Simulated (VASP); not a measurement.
Input:

```
Si
1.0
   -3.29253     3.29253     3.29253
    3.29253    -3.29253     3.29253
    3.29253     3.29253    -3.29253
Si
8
Direct
  0.20424   0.20424   0.20424
  0.50000   0.00000   0.29576
  0.29576   0.50000   0.00000
  0.00000   0.29576   0.50000
  0.79576   0.79576   0.79576
  0.50000   0.00000   0.70424
  0.70424   0.50000   0.00000
  0.00000   0.70424   0.50000
```

These are PBE GGA with D3 dispersion (Becke-Johnson damping), VASP's PBE PAW potentials (set 64) (plane waves; VASP 6.6.1) values and carry that method's errors. Settings: 400 eV cut-off, Gaussian smearing of 0.050 eV, potentials Si.

What does the run give for the band gap (along the path) with the smallest direct gap where there is one?

band gap (along the path): none (metal, semimetal or under 0.01 eV)

Only differences to runs with the same potentials and settings are physical.

The structure comes from a measured Si entry (Ia-3) of the Crystallography Open Database, whose conditions weren't checked. It was relaxed first.
